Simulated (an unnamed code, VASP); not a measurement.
One calculation of PbC2, two programs

```
Pb C
1.0
    -1.99554    1.99554    3.30412
     1.99554   -1.99554    3.30412
     1.99554    1.99554   -3.30412
Pb C
1 2
Direct
  0.00000 0.00000 0.00000
  0.59532 0.59532 0.00000
  0.40468 0.40468 0.00000
```

The cell comes from a database or a generator and needn't be the stable form of this composition.

Alike in both runs: functional LDA; k mesh 8 × 8 × 8; occupations gaussian, width 0.1 eV; no spin polarisation.

The unnamed code relaxed the structure, and its values are those at the end. VASP's run is a single point on that final structure, the one shown.

|  | VASP | unnamed code |
| --- | --- | --- |
| version | VASP 6.6.1 | unnamed code |
| potentials or method | VASP PAW LDA potentials, release 64 (Pb_d, C) | scalar-relativistic, plane waves, PAW |
| plane-wave cutoff (eV) | 520 | 420 |
| valence electrons in the cell | 22 | 22 |

The unnamed code gave:

| Quantity | Value |
| --- | --- |
| gap on the k mesh at the Fermi level (eV) | 1.56 |
| least direct gap on the mesh (eV) | 2.12 |
| pressure (GPa) | 0.3 |
| rms of the force components (eV/Å) | 0.017 |

Task: Which values does VASP return?

Result: gap on the k mesh at the Fermi level (eV): 1.53; least direct gap on the mesh (eV): 2.08; pressure (GPa): 0.5; rms of the force components (eV/Å): 0.025.

Caveats: the standard files for N, O and F lose accuracy on very short bonds; spin-orbit coupling is left out, which as a rule narrows the gap of such compounds by several tenths of an eV. LDA gaps usually lie below the measured ones, often by a third to a half. A k mesh can miss the band edges.
